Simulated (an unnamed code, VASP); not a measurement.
# AlP in two plane-wave programs, part 2 of 2

Aim: how closely do two programs agree when they are given the same cell, functional and k mesh? The cell is taken from a series of runs on this material, whose earlier steps may have relaxed, scaled, displaced or heated it; both programs get it as it stands.

VASP 6.6.1 and the unnamed code.

So far. Step 2 (VASP: single point, HSE06): The run ends at a pressure of 1.97 GPa.

## Step 3: unnamed code: single point, HSE06

Level of this step: the unnamed code beside VASP: Kohn-Sham DFT, plane waves, HSE06 (unnamed code).

The unnamed code runs on its PAW soft_1 files.

The same cell, functional, mesh and smearing now go to the unnamed code.

Contents of input.yaml:

```yaml
crystal:
  lattice:
    - [3.7906547, 0.0, 0.0]
    - [0.0, 3.7906547, 0.0]
    - [0.0, 0.0, 5.5797170457]
  atoms:
    - { symbol: P, position: [0.5, 0.0, 0.75] }
    - { symbol: P, position: [0.0, 0.5, 0.25] }
    - { symbol: Al, position: [0.0, 0.0, 0.0] }
    - { symbol: Al, position: [0.5, 0.5, 0.5] }
kpoints:
  mp_grid: { grid: [5, 5, 4] }
scf:
  occupations: { method: fermi_dirac, width: 0.02 }
hamiltonian:
  xc: hse06
  pseudopotentials: { kind: paw, paw: { folder: soft_1 } }
basis:
  ecutwfc: 600
output:
  forces: true
  stress: true
```

Started as:

```
$ dft run input.yaml --threads 4 --pin off --max-ram 18432MiB --backend cpu --events-out ev --progress --plain --runs-dir out
```

Numbers of over 12 decimals in the logs are rounded to 6 here.

Output:

```text
Warning: output.stress: scf.convergence.dr2_threshold = 1e-7 eV (the SCF's general default) is looser than the 4e-10 eV advised for a printed stress (1e-10 eV for each atom of the cell: 4). What an SCF threshold leaves in a stress goes as its square root, and in the free energy as the threshold itself, and one threshold admits the most on a small cell: [figures from the program's tests cut] Set scf.convergence.dr2_threshold to 4e-10 eV or tighter. The threshold is an SCF's pass mark: one that does not reach it within its budget of iterations ends unconverged, or closes short of it on a stop that the run arms, and scf.convergence.dr2_threshold's page says what that costs each kind of run
Warning: output.stress: scf.exx.energy_threshold = 1e-6 eV is looser than the 4e-8 eV advised for a stress under a hybrid functional (1e-8 eV for each atom of the cell: 4). Every SCF of the exchange loop can meet its threshold on dr2 while the loop round them stops early: no threshold on dr2 bounds what that leaves in the stress. Set scf.exx.energy_threshold to 4e-8 eV or tighter. The threshold is the loop's pass mark: a loop that does not reach it within its budget of cycles ends unconverged, and scf.exx.energy_threshold's page has the law
Engine: dft, aarch64-unknown-linux-gnu
Pseudopotentials: kind: paw
Pseudopotential: P, paw, valence charge 5, recommended cutoff 420 eV (normal), soft_1/P.paw
Pseudopotential: Al, paw, valence charge 3, recommended cutoff 420 eV (normal), soft_1/Al.paw
Functional definition: HSE06
  parameter a = 0.25
  parameter omega = 0.11/bohr
  exchange = pbe_x - a*pbe_x_sr(omega) + a*exact_x_sr(omega)
  correlation = pbe_c
Crystal: 4 atoms, lattice volume = 80.175 Å³
Basis set: ecut = 600 eV, 2687 PW (Γ), exchange–correlation on 64×64×90 points (8 copies of the dense FFT grid, shifted against one another)
Bands: 12, of which v1, the nominal top of the filled ones, is band 8 counted from 1 (7 counted from 0)
Symmetry: 16 space group operations
Space group: I-4m2 (ITA 119), of the structure as read, at distance tolerance 4.3e-5 Å
k-points: 18 of 100 (time reversal used)
Non-local potential: P, projectors of the file, l = 0: 2, l = 1: 2, l = 2: 1
Non-local potential: Al, projectors of the file, l = 0: 2, l = 1: 2, l = 2: 1
PAW form: soft (Blöchl's): semilocal exchange-correlation on the pseudo side does not see the compensation charge
PAW frozen core: P, regenerated for the run's functional, and the local potential with it (the file was generated under x = pbe(κ = 0.804, μ = 0.219515), c = pbe(β = 0.066725))
PAW frozen core: Al, regenerated for the run's functional, and the local potential with it (the file was generated under x = pbe(κ = 0.804, μ = 0.219515), c = pbe(β = 0.066725))
PAW one-centre angular grid: P, 110 points (default); XC on 64 Gauss nodes
PAW one-centre angular grid: Al, 110 points (default); XC on 64 Gauss nodes
Initial density: superposition of atomic densities (chi_scale 0.1, normalization cell, long waves kept (reshape's long-wave potential 0.00 eV rms))
Initial wavefunctions: pseudopotential atomic-orbital guess
Functional: x = pbe(κ = 0.804, μ = 0.219515), c = pbe(β = 0.066725), warm-up for x = pbe(κ = 0.804, μ = 0.219515) + 0.25 (exact − pbe) at short range (hse, ω = 0.207870 Å⁻¹), c = pbe(β = 0.066725); HSE06 as pw.x's `hse` composes it (authors' and Libxc's form: `xc: wpbeh`)
SCF iter   1: F=—  HF=-2589.345021 eV  |F-HF|=—  |Δ(HF+E_count)|=         —  Δρ=4.54e-2  dr2=2.14e0  ethr=1.00e-1  ⟨swp⟩=5.1  Hψ=822  notcnv=0
preconditioner: auto → none  [insulator: Δε(μ)=2.189 eV  Ē_g=8.896 eV  σ=0.020 eV  W_gap=1.00  n_scr=14 (ndim 8)  ℏωp=16.6 eV  f_vac=0.000  D(μ)=0.00/eV (n_scr^D=0)]
iter 2 solved again at ethr=1.26e-3 eV; its pass at ethr=1.34e-2 eV (dr2=2.01e-1 eV) is discarded
SCF iter   2: F=—  HF=-2588.831050 eV  |F-HF|=—  |Δ(HF+E_count)|=   5.14e-1  Δρ=1.91e-2  dr2=2.04e-1  ethr=1.26e-3  ⟨swp⟩=3.7  Hψ=1058  notcnv=0  defer=13
SCF iter   3: F=—  HF=-2588.801190 eV  |F-HF|=—  |Δ(HF+E_count)|=   2.99e-2  Δρ=6.15e-3  dr2=2.19e-2  ethr=1.26e-3  ⟨swp⟩=2.3  Hψ=438  notcnv=0  defer=3
SCF iter   4: F=-2588.799940 eV  HF=-2588.799984 eV  |F-HF|=4.31e-5  |Δ(HF+E_count)|=   1.21e-3  Δρ=5.16e-4  dr2=2.58e-4  ethr=1.37e-4  ⟨swp⟩=3.6  Hψ=486  notcnv=0  defer=20
SCF 1 stopped early in 4 iterations: F = -2588.799940 eV  dr2 = 2.58e-4
  greatest PAW one-centre occupation: 0.773 electrons in one spin orbital (limit 2), on the P atom at site 1 (counted from 0), in its partial waves of l = 0
Initial density: handed on by an earlier stage of this run
Initial wavefunctions: those handed on with the density
Functional: x = pbe(κ = 0.804, μ = 0.219515) + 0.25 (exact − pbe) at short range (hse, ω = 0.207870 Å⁻¹), c = pbe(β = 0.066725); HSE06 as pw.x's `hse` composes it (authors' and Libxc's form: `xc: wpbeh`)
Exchange kernel: α = 0.2500, screened, ω = 0.2079 Å⁻¹, Wigner–Seitz truncation, v(0) = 1044.9243 eV·Å³, q-mesh 5×5×4, nearest image of the exchange supercell L = 18.95 Å, pair-density grid 20×20×30, without the augmentation charges, whose exchange is taken in its separable form by FFT convolution over the k-point mesh (sized by the pseudopotential files, 30×30×45 at the most), smooth part of the exact exchange by density-matrix convolution
Frozen-core exchange: fock
SCF iter   1: F=—  HF=-2590.852941 eV  |F-HF|=—  |Δ(HF+E_count)|=         —  Δρ=2.78e-3  dr2=6.40e-3  ethr=1.61e-5  ⟨swp⟩=6.8  Hψ=1087  notcnv=0
preconditioner: auto → none  [insulator: Δε(μ)=2.292 eV  Ē_g=9.904 eV  σ=0.020 eV  W_gap=1.00  n_scr=14 (ndim 8)  ℏωp=16.6 eV  f_vac=0.000  D(μ)=0.00/eV (n_scr^D=0)]
SCF iter   2: F=—  HF=-2590.850306 eV  |F-HF|=—  |Δ(HF+E_count)|=   2.63e-3  Δρ=8.81e-4  dr2=1.08e-3  ethr=1.61e-5  ⟨swp⟩=2.7  Hψ=448  notcnv=0
SCF iter   3: F=—  HF=-2590.854583 eV  |F-HF|=—  |Δ(HF+E_count)|=   4.28e-3  Δρ=3.80e-4  dr2=8.96e-5  ethr=4.04e-6  ⟨swp⟩=4.2  Hψ=673  notcnv=0
SCF iter   4: F=—  HF=-2590.854558 eV  |F-HF|=—  |Δ(HF+E_count)|=   2.47e-5  Δρ=2.72e-5  dr2=1.35e-5  ethr=4.79e-7  ⟨swp⟩=2.3  Hψ=374  notcnv=0
SCF iter   5: F=—  HF=-2590.854681 eV  |F-HF|=—  |Δ(HF+E_count)|=   1.23e-4  Δρ=9.02e-5  dr2=6.16e-6  ethr=2.23e-9  ⟨swp⟩=5.3  Hψ=948  notcnv=0  defer=1
SCF iter   6: F=-2590.854678 eV  HF=-2590.854678 eV  |F-HF|=6.45e-8  |Δ(HF+E_count)|=   2.31e-6  Δρ=4.99e-6  dr2=2.66e-7  ethr=2.23e-9  ⟨swp⟩=4.0  Hψ=612  notcnv=0
SCF 2 stopped early in 6 iterations: F = -2590.854678 eV  dr2 = 2.66e-7
  greatest PAW one-centre occupation: 0.767 electrons in one spin orbital (limit 2), on the P atom at site 1 (counted from 0), in its partial waves of l = 0
hybrid outer 1: dexx = +5.404e-3 eV, tail = 2.48e-6 eV
Exchange kernel: α = 0.2500, screened, ω = 0.2079 Å⁻¹, Wigner–Seitz truncation, v(0) = 1044.9243 eV·Å³, q-mesh 5×5×4, nearest image of the exchange supercell L = 18.95 Å, pair-density grid 20×20×30, without the augmentation charges, whose exchange is taken in its separable form by FFT convolution over the k-point mesh (sized by the pseudopotential files, 30×30×45 at the most), smooth part of the exact exchange by density-matrix convolution
Frozen-core exchange: fock
SCF iter   1: F=—  HF=-2590.854650 eV  |F-HF|=—  |Δ(HF+E_count)|=         —  Δρ=1.31e-5  dr2=1.81e-7  ethr=7.74e-8  ⟨swp⟩=6.4  Hψ=616  notcnv=0
preconditioner: auto → none  [insulator: Δε(μ)=2.322 eV  Ē_g=9.911 eV  σ=0.020 eV  W_gap=1.00  n_scr=14 (ndim 8)  ℏωp=16.6 eV  f_vac=0.000  D(μ)=0.00/eV (n_scr^D=0)]
SCF iter   2: F=—  HF=-2590.854650 eV  |F-HF|=—  |Δ(HF+E_count)|=   4.51e-8  Δρ=3.08e-6  dr2=1.57e-8  ethr=8.68e-10  ⟨swp⟩=3.1  Hψ=446  notcnv=0
SCF iter   3: F=-2590.854650 eV  HF=-2590.854650 eV  |F-HF|=2.00e-9  |Δ(HF+E_count)|=   8.65e-8  Δρ=1.87e-6  dr2=3.88e-9  ethr=1.63e-11  ⟨swp⟩=5.2  Hψ=821  notcnv=0  defer=9
SCF 3 converged in 3 iterations: F = -2590.854650 eV  dr2 = 3.88e-9
  Residual-converged pass: ⟨swp⟩=2.4  Hψ=366  notcnv=0  max |occ|·‖R‖ = 2.4e-6 eV (tolerance 2.4e-6 eV)  dr2=3.87e-9  dr2_onsite=4.77e-11  max |Δocc| = 0.0e0
hybrid outer 2: dexx = +1.104e-7 eV, tail = 7.99e-9 eV, Δε = 2.81e-4 eV (about 1.99e-5 eV left of the loop's levels)
hybrid SCF converged: 2 outer / 9 inner (+4 warm-up), last move |dexx| = 1.10e-7 eV, tail = 7.99e-9 eV
Stability not checked: this state was not tested for a lower state beside it, because the functional holds exact exchange (a hybrid, or Hartree-Fock), whose exchange loop this test does not read (fock_operator; see scf.lower_state_search)
Free energy (F): -2590.854650 eV
Frozen-core exchange: fock
Harris-Foulkes:  -2590.854650 eV  (|F-HF|=2.00e-9)
Internal energy: -2590.854650 eV  (E = F + TS)
E sigma→0 (E₀):  -2590.854650 eV
Fermi energy:    5.945108 eV
--- Per-component energies (eV) ---
  E_band       = -3.503035
  E_kinetic    = 186.129881
  E_local      = -153.496119  (includes V_loc(G=0)·N_el)
  E_nonlocal   = 83.624555
  E_hartree    = 49.764052
  E_xc         = -181.117062
  E_vxc        = -148.648136  (∫ρ·V_xc dr)
  E_exx        = -23.845194  (= α·E_x^exact, valence–valence)
  E_paw        = -2074.630140  (= ΣΔE_a)
  E_vpaw       = -22.950846  (= ΣTr[D̂ρ^β])
  E_aug_tail   = 0.000002  (compensation charges beyond the density's cutoff)
  E_ewald      = -477.043626
  E_core_change = -0.241000  (= ΣΔE_core)
  E_smearing   = -0.000000  (= −TS)
  E_closure    = 0.000000  (closes the sum)
  Σ components = -2590.854650   (vs F -2590.854650, Δ=0.00e0)
--- Forces (eV/Å), atoms counted from 1 ---
  atom   1  P      0.00000000     0.00000000    -0.00000000
  atom   2  P      0.00000000    -0.00000000    -0.00000000
  atom   3  Al     0.00000000     0.00000000    -0.00000000
  atom   4  Al     0.00000000    -0.00000000    -0.00000000
  max |Σ_I F_I| component: 9.71e-17 eV/Å
--- Stress (GPa, compression-positive) ---
        3.280169       0.000000      -0.000000
        0.000000       3.280169      -0.000000
       -0.000000      -0.000000       0.005742
  P = ⅓ Tr σ = 2.1887 GPa (21.887 kbar)
--- Band table (eV; the first three rows and the last of 18) ---
  k-point 0: bands = ["-8.1334", "-5.5945", "-1.3829", "2.5675", "2.5675", "4.5674", "4.7784", "4.7784", "7.1004", "8.2025"]
  k-point 1: bands = ["-7.8867", "-6.1997", "-0.4634", "2.7957", "2.7957", "3.4180", "4.2955", "4.2955", "7.4982", "8.5638"]
  k-point 2: bands = ["-7.1838", "-7.1838", "1.4131", "1.4131", "3.4372", "3.4372", "3.4372", "3.4372", "8.4957", "8.4957"]
  k-point 17: bands = ["-5.5901", "-5.5901", "-0.6095", "-0.6095", "1.0178", "1.0178", "2.4055", "2.4055", "9.2882", "9.2882"]
  guard bands above this table: 2 of the run's 12 bands. The solve was not asked for them (output.publish_guard_bands: true or output.eigenvalues: true publishes all)
```

Together with a second run for the bands (not shown), it took 8.1 min on 4 threads of Arm Neoverse V1, shared host.

In the SCF lines HF is the Harris–Foulkes energy and dr2 the Hartree energy of the density residual, in eV; the loop may stop once dr2 is under the threshold and the program's other checks hold. Hψ counts applications of the Hamiltonian.

The run ends at a pressure of 2.19 GPa.

## Step 4: Side by side

Known differences besides the potentials themselves: exact exchange at q = 0 is treated differently, which shows on coarse meshes; VASP keeps PBE cores, the unnamed code makes them for the functional; the cutoff is 600 eV in the unnamed code and 400 eV in VASP; VASP takes a coarser grid for exact exchange (PRECFOCK = Fast). Total energies have different zeros and are not compared.

Compared:

```
              quantity  unnamed  VASP  difference
        pressure (GPa)    2.19   1.97       +0.22
gap on the k mesh (eV)   2.322  2.325      -0.003
```

A gap on the mesh is an upper bound, since the band edges may lie between its points.

## Step 5: Summary of results

```yaml
difference_in_gap_on_the_k_mesh_single_point_hse06: -0.0026 eV
```

In words: The difference in gap on the k mesh is -0.0026 eV (single point, HSE06), within the 0.08 eV picked in this series as the mark of a large difference. Such differences can come from data sets, numerical settings and the points named under the comparisons, not from the functional's error against experiment.

[Lines on the potential files, build, host, timing and source positions are cut from VASP's logs without a mark.]

[Logs are printed without paths, hosts, clocks, repeated set-up lines and the standing remarks that a program may print on its own settings, such as how far it seeks lower states.]

[Hosts, paths, dates, database ids (printed as entryN), source tags and the programs' standing remarks are cut or masked in the printed files.]

[VASP runs that did not converge can be left out without a line of their own.]
